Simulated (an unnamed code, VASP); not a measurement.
## Ta (Ta strained to the junction's net): VASP beside the unnamed code

Aim: how closely do two programs agree when they are given the same cell, functional and k mesh? The structure shown is the end of the unnamed-code relaxation below.

Main program and level: unnamed code; plane waves, with VASP 6.6.1 beside it; PBE.

### 1. Set-up

Symmetry: I4/mmm, No. 139, tetragonal system. Conventional cell: a = 3.196 Å, b = 3.196 Å, c = 3.489 Å, α = 90.00°, β = 90.00°, γ = 90.00°. Nearest to Ta lie 12 Ta at 2.85 to 3.20 Å.

### 2. The unnamed code: relaxation, PBE

The unnamed code runs on its default PAW (the set named soft_2) files.

This run makes the geometry at which the two programs are then compared.

Input file input.yaml:

```yaml
crystal:
  lattice:
    - [3.196, 0.0, 0.0]
    - [0.0, 3.196, 0.0]
    - [0.0, 0.0, 3.3898]
  atoms:
    - { symbol: Ta, position: [0.0, 0.0, 0.0] }
    - { symbol: Ta, position: [0.5, 0.5, 0.5] }
kpoints:
  mp_grid: { grid: [10, 10, 9] }
scf:
  occupations: { method: fermi_dirac, width: 0.1 }
  max_iter: 150
hamiltonian:
  xc: pbe
relax:
  f_tol: 0.01
  max_steps: 40
  cell: { fix: [a, b, angles] }
```

The run is started by

```
> dft run input.yaml --threads 4 --pin off --max-ram 12288MiB --backend cpu --events-out ev --progress --plain --runs-dir out
```

Numbers of over 12 decimals in the logs are rounded to 6 here.

Output:

```text
Engine: dft, aarch64-unknown-linux-gnu
Pseudopotentials: kind: paw
Pseudopotential: Ta, paw, valence charge 13, recommended cutoff 420 eV (normal), Ta.paw
Functional definition: PBE
  parameter kappa = 0.804
  parameter beta = 0.066725
  exchange = pbe_x(kappa = kappa, mu = beta*pi^2/3)
  correlation = pbe_c(beta = beta)
Crystal: 2 atoms, lattice volume = 34.625 Å³
Basis set: ecut = 420 eV, 675 PW (Γ), exchange–correlation on 48×48×48 points (8 copies of the dense FFT grid, shifted against one another)
Bands: 17, of which v1, the nominal top of the filled ones, is band 13 counted from 1 (12 counted from 0)
Symmetry: 32 space group operations
Space group: I4/mmm (ITA 139), of the structure as read, at distance tolerance 3.3e-5 Å
k-points: 105 of 900
Non-local potential: Ta, projectors of the file, l = 0: 3, l = 1: 2, l = 2: 2, l = 3: 1
PAW form: soft (Blöchl's): semilocal exchange-correlation on the pseudo side does not see the compensation charge
PAW one-centre angular grid: Ta, 590 points (default); XC on 64 Gauss nodes
Initial density: superposition of atomic densities (neutral atoms: chi_scale 0, normalization atom), corrected by the library's trained network
Initial wavefunctions: pseudopotential atomic-orbital guess
Functional: x = pbe(κ = 0.804, μ = 0.219515), c = pbe(β = 0.066725)
SCF iter   1: F=—  HF=-19864.439665 eV  |F-HF|=—  |Δ(HF+E_count)|=         —  Δρ=2.32e-3  dr2=5.43e-4  ethr=1.77e-3  ⟨swp⟩=5.1  Hψ=7873  notcnv=0
preconditioner: auto → none  [metal: Δε(μ)=0.007 eV  Ē_g=5.150 eV  σ=0.100 eV  W_gap=0.02  n_scr=6 (ndim 8)  ℏωp=20.0 eV  f_vac=0.000  D(μ)=2.63/eV (n_scr^D=28)  sad-step TF]
SCF iter   2: F=—  HF=-19864.439918 eV  |F-HF|=—  |Δ(HF+E_count)|=   2.53e-4  Δρ=1.26e-3  dr2=2.19e-4  ethr=2.09e-6  ⟨swp⟩=2.6  Hψ=4002  notcnv=0
SCF iter   3: F=—  HF=-19864.440015 eV  |F-HF|=—  |Δ(HF+E_count)|=   9.72e-5  Δρ=4.01e-4  dr2=3.19e-5  ethr=8.43e-7  ⟨swp⟩=2.0  Hψ=3134  notcnv=0
SCF iter   4: F=—  HF=-19864.440008 eV  |F-HF|=—  |Δ(HF+E_count)|=   7.26e-6  Δρ=1.47e-4  dr2=3.06e-6  ethr=1.23e-7  ⟨swp⟩=2.4  Hψ=2993  notcnv=0
iter 5 did not close the SCF: its close was put off for the readings that it lacked (scf_convergence_deferred on its scf_iter line)
SCF iter   5: F=-19864.440007 eV  HF=-19864.440007 eV  |F-HF|=1.17e-8  |Δ(HF+E_count)|=   1.19e-6  Δρ=1.30e-5  dr2=1.13e-8  ethr=1.18e-8  ⟨swp⟩=2.0  Hψ=3128  notcnv=0
SCF iter   6: F=-19864.440007 eV  HF=-19864.440007 eV  |F-HF|=1.46e-11  |Δ(HF+E_count)|=   1.44e-8  Δρ=8.58e-7  dr2=1.28e-10  ethr=4.36e-11  ⟨swp⟩=2.0  Hψ=5810  notcnv=0
SCF 1 converged in 6 iterations: F = -19864.440007 eV  dr2 = 1.28e-10
  greatest PAW one-centre occupation: 1.000 electrons in one spin orbital (limit 2), on the Ta atom at site 1 (counted from 0), in its partial waves of l = 0
relax step   1: F+E_penalty+E_count = -19864.44000692 eV  Δ(F+E_penalty+E_count) = +0.000e0 eV  max|allowed force component| = 1.874e-30 eV/Å  Δτ_max = 0.0000 Å  P = +12.526 GPa  Ω = 34.625 Å³  fix = [a, b, alpha, beta, gamma]  reactions: a +14.785, b +14.785 GPa  (6 SCF iters, dr2 threshold 1.00e-7 eV, accepted)
[...]
relax step   2: F+E_penalty+E_count = -19864.45410035 eV  Δ(F+E_penalty+E_count) = -1.409e-2 eV  max|allowed force component| = 1.183e-30 eV/Å  Δτ_max = 0.0000 Å  P = +2.627 GPa  Ω = 36.313 Å³  energy of the carried Pulay correction = -6.283e-4 eV  fix = [a, b, alpha, beta, gamma]  reactions: a +6.202, b +6.202 GPa  (6 SCF iters, dr2 threshold 2.00e-7 eV, accepted)
[...]
relax step   3: F+E_penalty+E_count = -19864.46397469 eV  Δ(F+E_penalty+E_count) = -9.874e-3 eV  max|allowed force component| = 2.307e-29 eV/Å  Δτ_max = 0.0000 Å  P = +5.920 GPa  Ω = 35.704 Å³  energy of the carried Pulay correction = -4.052e-4 eV  fix = [a, b, alpha, beta, gamma]  reactions: a +9.118, b +9.118 GPa  (6 SCF iters, dr2 threshold 2.00e-7 eV, accepted)
[...]
relax step   4: F+E_penalty+E_count = -19864.46409748 eV  Δ(F+E_penalty+E_count) = -1.228e-4 eV  max|allowed force component| = 4.092e-30 eV/Å  Δτ_max = 0.0000 Å  P = +6.284 GPa  Ω = 35.639 Å³  energy of the carried Pulay correction = -3.815e-4 eV  fix = [a, b, alpha, beta, gamma]  reactions: a +9.436, b +9.436 GPa  (6 SCF iters, dr2 threshold 2.00e-7 eV, accepted)
[...]
relax step   5: F+E_penalty+E_count = -19864.46458100 eV  Δ(F+E_penalty+E_count) = -4.835e-4 eV  max|allowed force component| = 3.944e-30 eV/Å  Δτ_max = 0.0000 Å  P = +6.299 GPa  Ω = 35.639 Å³  fix = [a, b, alpha, beta, gamma]  reactions: a +9.442, b +9.442 GPa  stress off target by 1.23e-2 GPa on what of the cell is left free  SCF on the basis re-selected at this cell (its energy is not comparable with the rows above)  (8 SCF iters)
basis re-selected at this cell: Δ(F+E_penalty+E_count) = -4.835e-4 eV, ΔP = +0.015 GPa vs the last step (what re-selecting the basis moved, of the pressure what is left beyond the Pulay correction that the steps carried, after the strain that the cell walked since its last selection, with what the two solves' SCF thresholds leave and, on support functions, any second-order correction that the steps lacked; it is no m [...]
SCF converged after 8 iterations
Free energy (F): -19864.464581 eV
Harris-Foulkes:  -19864.464581 eV  (|F-HF|=0.00e0)
Internal energy: -19864.377710 eV  (E = F + TS)
E sigma→0 (E₀):  -19864.421145 eV
Entropy (-TS):   -0.086871 eV (-43.436 meV/atom)
Fermi energy:    18.912650 eV
--- Per-component energies (eV) ---
  E_band       = -200.333867
  E_kinetic    = 733.387762
  E_local      = -1083.124628  (includes V_loc(G=0)·N_el)
  E_nonlocal   = 30.023199
  E_hartree    = 377.208198
  E_xc         = -437.414006
  E_vxc        = -408.754379  (∫ρ·V_xc dr)
  E_paw        = -16793.530283  (= ΣΔE_a)
  E_vpaw       = -226.282496  (= ΣTr[D̂ρ^β])
  E_aug_tail   = 0.000280  (compensation charges beyond the density's cutoff)
  E_ewald      = -2690.928231
  E_smearing   = -0.086871  (= −TS)
  E_closure    = 0.000000  (closes the sum)
  Σ components = -19864.464581   (vs F -19864.464581, Δ=0.00e0)
--- Forces (eV/Å), atoms counted from 1 ---
  atom   1  Ta     0.00000000    -0.00000000     0.00000000
  atom   2  Ta     0.00000000     0.00000000     0.00000000
  max |Σ_I F_I| component: 7.89e-30 eV/Å
--- Stress (GPa, compression-positive) ---
        9.442258       0.000000       0.000000
       -0.000000       9.442258       0.000000
        0.000000       0.000000       0.012325
  P = ⅓ Tr σ = 6.2989 GPa (62.989 kbar)
--- Relaxed structure (4 steps of the walk, 4 accepted, 1 SCFs on fresh bases) ---
  F+E_penalty+E_count = -19864.46458100 eV   max|allowed force component| = 3.944e-30 eV/Å   (the final SCF, on the basis selected at the relaxed cell)
  cell:  # Å, volume = 35.6395 Å³
    - [3.196, 0, 0.0]
    - [0, 3.196, 0.0]
    - [0.0, 0.0, 3.489137]
  atoms:
    - { symbol: Ta, position: [0.0, 0.0, 0.0] }
    - { symbol: Ta, position: [0.5, 0.5, 0.5] }
```

The job ended after 3.9 s (4 threads of Arm Neoverse V2, shared host; peak memory 0.36 GiB).

### 3. VASP: single point, PBE

The same cell, functional, mesh and smearing now go to VASP, with its own data sets.

Lines of VASP's logs that name or quote its potential files are left out.

Input file INCAR:

```
SYSTEM = Ta
PREC = Accurate
ENCUT = 500
EDIFF = 1E-06
NELM = 120
ISMEAR = -1
SIGMA = 0.1
LREAL = .FALSE.
ALGO = Normal
GGA = PE
NBANDS = 17
LASPH = .TRUE.
LORBIT = 11
LWAVE = .FALSE.
LCHARG = .FALSE.
ISIF = 2
GGA_COMPAT = .FALSE.
```

Input file POSCAR:

```
Ta
1.0
    3.1960000000      0.0000000000      0.0000000000
    0.0000000000      3.1960000000      0.0000000000
    0.0000000000      0.0000000000      3.4891366182
Ta
2
Direct
    0.0000000000      0.0000000000      0.0000000000
    0.5000000000      0.5000000000      0.5000000000
```

Input file KPOINTS:

```
Automatic mesh
0
Gamma
10 10 9
0 0 0
```

The projector-augmented-wave data sets are Ta_pv (PBE family, release 64).

The run is started by

```
> mpirun -np 1 vasp_std
```

Output:

```text
[banner, memory and clock lines left out]
running    1 mpi-ranks, on    1 nodes
 distrk:  each k-point on    1 cores,    1 groups
 distr:  one band on    1 cores,    1 groups

 POSCAR found type information on POSCAR Ta
 POSCAR found :  1 types and       2 ions
 LDA part: xc-table for (Slater+PW92), standard interpolation
 POSCAR, INCAR and KPOINTS ok, starting setup
 FFT: planning ... GRIDC
 FFT: planning ... GRID_SOFT
 FFT: planning ... GRID
 WAVECAR not read
 entering main loop
       N       E                     dE             d eps       ncg     rms          rms(c)
DAV:   1     0.164970755516E+03    0.16497E+03   -0.12522E+04  3578   0.130E+03
DAV:   2    -0.208809383727E+02   -0.18585E+03   -0.18321E+03  4468   0.364E+02
DAV:   3    -0.244620537305E+02   -0.35811E+01   -0.35376E+01  4315   0.488E+01
DAV:   4    -0.244885948246E+02   -0.26541E-01   -0.26492E-01  4339   0.433E+00
DAV:   5    -0.244888078185E+02   -0.21299E-03   -0.21295E-03  4363   0.342E-01    0.194E+01
DAV:   6    -0.238011775935E+02    0.68763E+00   -0.74160E-01  3946   0.802E+00    0.960E+00
DAV:   7    -0.235896834359E+02    0.21149E+00   -0.66029E-01  4215   0.717E+00    0.519E-01
DAV:   8    -0.235874072349E+02    0.22762E-02   -0.12339E-02  4035   0.102E+00    0.171E-01
DAV:   9    -0.235873232756E+02    0.83959E-04   -0.39444E-04  4328   0.193E-01    0.426E-02
DAV:  10    -0.235873101101E+02    0.13165E-04   -0.30685E-05  4336   0.565E-02    0.149E-02
DAV:  11    -0.235873094933E+02    0.61679E-06   -0.32573E-06  3582   0.176E-02
   1 F= -.23587309E+02 E0= -.23543851E+02  d E =-.869177E-01
```

From OUTCAR (step 3):

```text
ion  position               nearest neighbor table
   1  0.000  0.000  0.000-   2 2.85   2 2.85   2 2.85   2 2.85   2 2.85   2 2.85   2 2.85   2 2.85

  LATTYP: Found a simple tetragonal cell.
 ALAT       =     3.1960000000
 C/A-ratio  =     1.0917198430

 Subroutine GETGRP returns: Found 16 space group operations
 (whereof 16 operations were pure point group operations)

The static configuration has the point symmetry D_4h.

 Found    105 irreducible k-points:

   k-points           NKPTS =    105   k-points in BZ     NKDIM =    105   number of bands    NBANDS=     17

   dimension x,y,z NGX =    24 NGY =   24 NGZ =   28
   dimension x,y,z NGXF=    48 NGYF=   48 NGZF=   56

   ENCUT  =  500.0 eV  36.75 Ry    6.06 a.u.   5.83  5.83  6.36*2*pi/ulx,y,z

   NELECT =      22.0000    total number of electrons

 k-points in reciprocal lattice and weights: Automatic mesh
   0.00000000  0.00000000  0.00000000       0.001
   0.10000000  0.00000000  0.00000000       0.004
   0.20000000  0.00000000  0.00000000       0.004
   0.30000000  0.00000000  0.00000000       0.004
   0.40000000  0.00000000  0.00000000       0.004
   0.50000000  0.00000000  0.00000000       0.002
   0.10000000  0.10000000  0.00000000       0.004
   0.20000000  0.10000000  0.00000000       0.009
   0.30000000  0.10000000  0.00000000       0.009
[...]
0.50000000  0.40000000  0.44444444       0.009
   0.50000000  0.50000000  0.44444444       0.002

 average (electrostatic) potential at core
       1 -36.3073       2 -36.3073

 E-fermi :   5.6175

 k-point     1 :       0.0000    0.0000    0.0000
  band No.  band energies     occupation
    ...
      5     -27.4478      2.00000
      6     -27.4478      2.00000
      7      -2.3838      2.00000
      8       1.5717      2.00000
      9       1.8562      2.00000
     10       6.0349      0.03030
     11       6.0349      0.03030
     12       7.0946      0.00000
     13       8.8183      0.00000
     14      10.2495      0.00000
    ...

 k-point     2 :       0.1000    0.0000    0.0000
  band No.  band energies     occupation
    ...
      5     -27.4830      2.00000
      6     -27.4648      2.00000
      7      -2.1430      2.00000
      8       1.7254      2.00000
      9       2.0284      2.00000
     10       5.9667      0.05908
     11       6.1490      0.00978
     12       7.0138      0.00000
     13       8.8215      0.00000
     14      10.0359      0.00000
    ...

 k-point     3 :       0.2000    0.0000    0.0000
  band No.  band energies     occupation
    ...
      5     -27.5489      2.00000
      6     -27.5147      2.00000
      7      -1.4540      2.00000
      8       2.1391      2.00000
      9       2.4935      2.00000
     10       5.8240      0.22507
     11       6.4879      0.00033
     12       6.8371      0.00001
     13       8.3206      0.00000
     14       9.2115      0.00000
    ...

  Total        2.1280960      2.1280960      0.0348671      0.0000000      0.0000000     -0.0000000
  in kB       95.6687881     95.6687881      1.5674557      0.0000000      0.0000000     -0.0000000
  external PRESSURE =      64.3016773 kB  Pullay stress =       0.0000000 kB

  energy-cutoff  :      500.00
  volume of cell :       35.64
      direct lattice vectors                 reciprocal lattice vectors
     3.196000000  0.000000000  0.000000000     0.312891114  0.000000000  0.000000000
     0.000000000  3.196000000  0.000000000     0.000000000  0.312891114  0.000000000
     0.000000000  0.000000000  3.489136618     0.000000000  0.000000000  0.286603853

 POSITION                                       TOTAL-FORCE (eV/Angst)
 -----------------------------------------------------------------------------------
      0.00000      0.00000      0.00000         0.000000     -0.000000      0.000000
      1.59800      1.59800      1.74457        -0.000000      0.000000     -0.000000
 -----------------------------------------------------------------------------------
    total drift:                                0.000000      0.000000     -0.000000

  FREE ENERGIE OF THE ION-ELECTRON SYSTEM (eV)
  ---------------------------------------------------
  free  energy   TOTEN  =       -23.5873094933 eV

  energy  without entropy=      -23.5003918033  energy(sigma->0) =      -23.54385065

 total charge
# of ion       s       p       d       tot
------------------------------------------
    1        0.376   6.175   2.404   8.955
    2        0.376   6.175   2.404   8.955
--------------------------------------------------
tot          0.751  12.350   4.809  17.910

[... 3 further parts left out ...]
```

The run ends at a pressure of 6.43 GPa.

### 4. Comparison

Known differences besides the potentials themselves: the data sets hold 26 valence electrons in the unnamed code (on its default PAW (the set named soft_2) files) and 22 in VASP; the cutoff is 420 eV in the unnamed code and 500 eV in VASP; the unnamed code's pressure holds a Pulay correction, VASP's none. Total energies have different zeros and are not compared.

Both answers:

| quantity | unnamed code | VASP | difference |
| --- | --- | --- | --- |
| pressure (GPa) | 6.30 | 6.43 | -0.13 |

### 5. What came out

```
difference in pressure (single point, PBE) : -0.13 GPa
```

In words: The difference in pressure is -0.13 GPa (single point, PBE), within the 1 GPa picked in this series as the mark of a large difference. The data sets hold unlike numbers of valence electrons (26 in the unnamed code and 22 in VASP), so part of the differences may come from the potentials. Such differences can come from data sets, numerical settings and the points named under the comparisons, not from the functional's error against experiment.

[Lines on the potential files, build, host, timing and source positions are cut from VASP's logs without a mark.]

[Logs are printed without paths, hosts, clocks, repeated set-up lines and the standing remarks that a program may print on its own settings, such as how far it seeks lower states.]

[Hosts, paths, dates, database ids (printed as entryN), source tags and the programs' standing remarks are cut or masked in the printed files.]

[VASP runs that did not converge can be left out without a line of their own.]
